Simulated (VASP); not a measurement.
# GeW (Fm-3m) in VASP: single point with PBE

Aim: the single point of GeW with PBE.

Program: VASP 6.6.1. These are calculated values, not measurements. Logs are shortened: lines on timing, memory, paths and dates and some standing lists are left out, and cuts for length are marked.

## (1) The cell of the first run

Symmetry: Fm-3m, No. 225, cubic system. The conventional cell has a = 5.173 Å, b = 5.173 Å, c = 5.173 Å, α = 90.00°, β = 90.00°, γ = 90.00°. W (site symmetry m-3m) has 6 Ge at 2.59 Å within 3.4 Å. Within 3.4 Å of Ge (site symmetry m-3m) lie 6 W at 2.59 Å.

## (2) Single point, PBE

INCAR

```
  PREC = Accurate
  ENCUT = 500
  EDIFF = 1E-6
  ISMEAR = -1
  SIGMA = 0.05
  LREAL = F
  LASPH = T
  NELM = 120
  ALGO = Normal
  ISIF = 2
  LWAVE = F
  LCHARG = T
  GGA = PE
  LELF = T
  LVHAR = T
  NBANDS = 21
  GGA_COMPAT = F
```

KPOINTS

```
Automatic mesh
0
Gamma
  14 14 14
```

POSCAR

```
GeW
1.0
    0.0000000000      2.5867466946      2.5867466946
    2.5867466946      0.0000000000      2.5867466946
    2.5867466946      2.5867466946      0.0000000000
W Ge
1 1
Direct
    0.0000000000      0.0000000000      0.0000000000
    0.5000000000      0.5000000000      0.5000000000
```

Potentials or basis: VASP PAW PBE potentials, release 64 (W_sv, Ge_d).

Run with:

```bash
$ cat potpaw_PBE.64/W_sv/POTCAR potpaw_PBE.64/Ge_d/POTCAR > POTCAR
$ mpirun -np 1 vasp_std > vasp.out
```

OUTCAR:

```text
PREC = Accurate
   ENCUT = 500
   EDIFF = 1E-6
   ISMEAR = -1
   LREAL = F
   LASPH = T
   NELM = 120
   ISIF = 2
   GGA = PE

 ion  position               nearest neighbor table
   1  0.000  0.000  0.000-   2 2.59   2 2.59   2 2.59   2 2.59   2 2.59   2 2.59
   2  0.500  0.500  0.500-   1 2.59   1 2.59   1 2.59   1 2.59   1 2.59   1 2.59

  LATTYP: Found a face centered cubic cell.
 ALAT       =     5.1734933892

  Lattice vectors:

 A1 = (   0.0000000000,   2.5867466946,   2.5867466946)
 A2 = (   2.5867466946,   0.0000000000,   2.5867466946)
 A3 = (   2.5867466946,   2.5867466946,   0.0000000000)

Analysis of symmetry for initial positions (statically):
=====================================================================
 Subroutine PRICEL returns:
 Original cell was already a primitive cell.

 Routine SETGRP: Setting up the symmetry group for a
 face centered cubic supercell.

 Subroutine GETGRP returns: Found 48 space group operations
 (whereof 48 operations were pure point group operations)
 out of a pool of 48 trial point group operations.

The static configuration has the point symmetry O_h .

Analysis of symmetry for dynamics (positions and initial velocities):
=====================================================================
 Subroutine PRICEL returns:
 Original cell was already a primitive cell.

 Routine SETGRP: Setting up the symmetry group for a
 face centered cubic supercell.

 Subroutine GETGRP returns: Found 48 space group operations
 (whereof 48 operations were pure point group operations)
 out of a pool of 48 trial point group operations.

The dynamic configuration has the point symmetry O_h .

 Subroutine INISYM returns: Found 48 space group operations
 (whereof 48 operations are pure point group operations),
 and found     1 'primitive' translations

----------------------------------------------------------------------------------------

                                     Primitive cell

  volume of cell :      34.6172

  direct lattice vectors                    reciprocal lattice vectors
     0.000000000  2.586746695  2.586746695    -0.193292989  0.193292989  0.193292989
     2.586746695  0.000000000  2.586746695     0.193292989 -0.193292989  0.193292989
     2.586746695  2.586746695  0.000000000     0.193292989  0.193292989 -0.193292989

  length of vectors
     3.658212258  3.658212258  3.658212258     0.334793277  0.334793277  0.334793277

  position of ions in fractional coordinates (direct lattice)
     0.000000000  0.000000000  0.000000000
     0.500000000  0.500000000  0.500000000

  ion indices of the primitive-cell ions
   primitive index   ion index
                 1           1
                 2           2

----------------------------------------------------------------------------------------

 KPOINTS: Automatic mesh

Automatic generation of k-mesh.
 Grid dimensions read from file:
 generate k-points for:   14   14   14

 Generating k-lattice:

  Cartesian coordinates                     Fractional coordinates (reciprocal lattice)
    -0.013806642  0.013806642  0.013806642     0.071428571  0.000000000  0.000000000
     0.013806642 -0.013806642  0.013806642     0.000000000  0.071428571  0.000000000
     0.013806642  0.013806642 -0.013806642     0.000000000  0.000000000  0.071428571

  Length of vectors
     0.023913806  0.023913806  0.023913806

  Shift w.r.t. Gamma in fractional coordinates (k-lattice)
     0.000000000  0.000000000  0.000000000

 Subroutine IBZKPT returns following result:
 ===========================================

 Found    104 irreducible k-points:

 Following reciprocal coordinates:
            Coordinates               Weight
  0.000000  0.000000  0.000000      1.000000
  0.071429  0.000000  0.000000      8.000000
  0.142857  0.000000  0.000000      8.000000
  0.214286  0.000000  0.000000      8.000000
  0.285714  0.000000  0.000000      8.000000
  0.357143  0.000000  0.000000      8.000000
[... 16 lines left out ...]
  0.214286  0.142857  0.000000     24.000000
  0.285714  0.142857  0.000000     24.000000
 [... further k-points ...]
   k-points           NKPTS =    104   k-points in BZ     NKDIM =    104   number of bands    NBANDS=     21
   number of dos      NEDOS =    301   number of ions     NIONS =      2
   total plane-waves  NPLWV =  21952
   dimension x,y,z NGX =    28 NGY =   28 NGZ =   28
   dimension x,y,z NGXF=    56 NGYF=   56 NGZF=   56
   ions per type =               1   1
   NGX,Y,Z   is equivalent  to a cutoff of  12.72, 12.72, 12.72 a.u.
   NGXF,Y,Z  is equivalent  to a cutoff of  25.45, 25.45, 25.45 a.u.
 SYSTEM =  unknown system
   PREC   = accura    normal or accurate (medium, high low for compatibility)
   ISTART =      0    job   : 0-new  1-cont  2-samecut
   ICHARG =      2    charge: 1-file 2-atom 10-const
   ISPIN  =      1    spin polarized calculation?
   LNONCOLLINEAR =      F non collinear calculations
   LSORBIT =      F    spin-orbit coupling
   LASPH  =      T    aspherical Exc in radial PAW
   ENCUT  =  500.0 eV  36.75 Ry    6.06 a.u.   6.67  6.67  6.67*2*pi/ulx,y,z
   NELM   =    120;   NELMIN=  2; NELMDL= -5     # of ELM steps
   EDIFF  = 0.1E-05   stopping-criterion for ELM
   LREAL  =      F    real-space projection
[... 7 lines left out ...]
   TEBEG  =    0.0;   TEEND  =   0.0 temperature during run
   PSTRESS=    0.0 pullay stress
   NELECT =      28.0000    total number of electrons
   NUPDOWN=      -1.0000    fix difference up-down
   EMIN   =  10.00;   EMAX   =-10.00  energy-range for DOS
   EFERMI =   0.00;   METHOD = LEGACY
   ISMEAR =    -1;   SIGMA  =   0.05  broadening in eV -4-tet -1-fermi 0-gaus
   EFERMI_NEDOS =   21; number of points for ismear=-14 and -15
   IALGO  =     38    algorithm
   IMIX   =      4    mixing-type and parameters
     AMIX     =   0.40;   BMIX     =  1.00
     AMIX_MAG =   1.60;   BMIX_MAG =  1.00
  volume/ion in A,a.u.               =      17.31       116.80
  Fermi-wavevector in a.u.,A,eV,Ry     =   1.525329  2.882454 31.655715  2.326629
  Thomas-Fermi vector in A             =   2.633514
   LORBIT       =      0    0 simple, 1 ext, 2 COOP (PROOUT), +10 PAW based schemes
   GGA     = PE    functional components
   LHFCALC =     F    Hartree Fock is set to
   AEXX    =    0.0000 exact exchange contribution
   IVDW    =     0    specifies the selected vdW correction
   LEPSILON=     F    determine dielectric tensor
   LRPA    =     F    only Hartree local field effects (RPA)
 non-spin polarized calculation
  energy-cutoff  :      500.00
  volume of cell :       34.62
 maximum number of plane-waves:       903
   NGX = 13   NGY = 13   NGZ = 13

 number of electron      27.9999998 magnetization

 Free energy of the ion-electron system (eV)
  ---------------------------------------------------
  ext. energy  EPLUGINS =         0.00000000
  ---------------------------------------------------
  free energy    TOTEN  =       -15.71895422 eV

  energy without entropy =      -15.69758097  energy(sigma->0) =      -15.70826760

 E-fermi :   8.9894     XC(G=0): -12.3613

 val. band max:        8.9882198798   @ k =  -0.2143   0.1429   0.0000
 cond. band min:       9.0015167252   @ k =   0.5000   0.1429   0.0000
 fundamental gap:      0.0132968454
 Fermi energy:         8.9893572498

 k-point     1 :       0.0000    0.0000    0.0000
  band No.  band energies     occupation
      1     -65.5769      2.00000
      2     -29.7603      2.00000
      3     -29.7603      2.00000
      4     -29.7603      2.00000
      5     -15.5276      2.00000
      6     -15.5276      2.00000
[... 13 lines left out ...]
     20      17.1493      0.00000
     21      23.9481      0.00000

 k-point     2 :       0.0714    0.0000    0.0000
  band No.  band energies     occupation
      1     -65.5767      2.00000
      2     -29.7652      2.00000
      3     -29.7612      2.00000
      4     -29.7612      2.00000
      5     -15.5258      2.00000
      6     -15.5258      2.00000
[... 13 lines left out ...]
     20      17.3197      0.00000
     21      22.5106      0.00000

 k-point     3 :       0.1429    0.0000    0.0000
  band No.  band energies     occupation
      1     -65.5763      2.00000
      2     -29.7788      2.00000
      3     -29.7636      2.00000
      4     -29.7636      2.00000
      5     -15.5210      2.00000
      6     -15.5210      2.00000
[... 13 lines left out ...]
     20      17.9728      0.00000
     21      21.2060      0.00000

 k-point     4 :       0.2143    0.0000    0.0000
  band No.  band energies     occupation
      1     -65.5757      2.00000
      2     -29.7983      2.00000
      3     -29.7672      2.00000
      4     -29.7672      2.00000
      5     -15.5139      2.00000
      6     -15.5139      2.00000
[... 13 lines left out ...]
     20      19.2145      0.00000
     21      20.6028      0.00000

 k-point     5 :       0.2857    0.0000    0.0000
  band No.  band energies     occupation
      1     -65.5750      2.00000
      2     -29.8199      2.00000
      3     -29.7711      2.00000
      4     -29.7711      2.00000
      5     -15.5061      2.00000
      6     -15.5061      2.00000
[... 13 lines left out ...]
     20      19.3428      0.00000
     21      19.3428      0.00000
[... 382 lines left out ...]
     20      17.5676      0.00000
     21      21.3782      0.00000

 k-point    22 :       0.1429    0.1429    0.0000
  band No.  band energies     occupation
      1     -65.5761      2.00000
      2     -29.7796      2.00000
      3     -29.7671      2.00000
      4     -29.7671      2.00000
      5     -15.5255      2.00000
      6     -15.5149      2.00000
[... 13 lines left out ...]
     20      18.7914      0.00000
     21      20.3440      0.00000

 k-point    23 :       0.2143    0.1429    0.0000
  band No.  band energies     occupation
      1     -65.5756      2.00000
      2     -29.7920      2.00000
      3     -29.7706      2.00000
      4     -29.7702      2.00000
      5     -15.5229      2.00000
      6     -15.5098      2.00000
[... 13 lines left out ...]
     20      18.8779      0.00000
     21      19.7865      0.00000

 k-point    24 :       0.2857    0.1429    0.0000
  band No.  band energies     occupation
      1     -65.5750      2.00000
      2     -29.8090      2.00000
      3     -29.7746      2.00000
      4     -29.7742      2.00000
      5     -15.5176      2.00000
      6     -15.5048      2.00000
[... 13 lines left out ...]
     20      18.4865      0.00000
     21      20.2777      0.00000

 [... further k-points ...]

------------------------ aborting loop because EDIFF is reached ----------------------------------------

  FORCE on cell =-STRESS in cart. coord.  units (eV):
  Direction    XX          YY          ZZ          XY          YZ          ZX
  --------------------------------------------------------------------------------------
  -------------------------------------------------------------------------------------
  Total       -0.3220365     -0.3220365     -0.3220365      0.0000000     -0.0000000      0.0000000
  in kB      -14.9047233    -14.9047233    -14.9047233      0.0000000     -0.0000000      0.0000000
  external PRESSURE =     -14.9047233 kB  Pullay stress =       0.0000000 kB

 VOLUME and BASIS-vectors are now :
 -----------------------------------------------------------------------------
  energy-cutoff  :      500.00
  volume of cell :       34.62
      direct lattice vectors                 reciprocal lattice vectors
     0.000000000  2.586746695  2.586746695    -0.193292989  0.193292989  0.193292989
     2.586746695  0.000000000  2.586746695     0.193292989 -0.193292989  0.193292989
     2.586746695  2.586746695  0.000000000     0.193292989  0.193292989 -0.193292989

 POSITION                                       TOTAL-FORCE (eV/Angst)
 -----------------------------------------------------------------------------------
      0.00000      0.00000      0.00000         0.000000      0.000000     -0.000000
      2.58675      2.58675      2.58675        -0.000000     -0.000000      0.000000
 -----------------------------------------------------------------------------------
    total drift:                                0.000000      0.000000      0.000000

  FREE ENERGIE OF THE ION-ELECTRON SYSTEM (eV)
  ---------------------------------------------------
  free  energy   TOTEN  =       -15.7189542174 eV

  energy  without entropy=      -15.6975809742  energy(sigma->0) =      -15.70826760
```

It took 2.1 min on 1 thread of Intel Xeon 8481C, shared host; peak memory 0.21 GiB.

What came out:

- Free energy: -15.7190 eV
- Pressure: -1.5 GPa
- Band gap on the k mesh: zero (bands 14 and 15 overlap by 1.92 eV)

Caveat: spin-orbit coupling is left out, which moves the levels of the heavy elements.
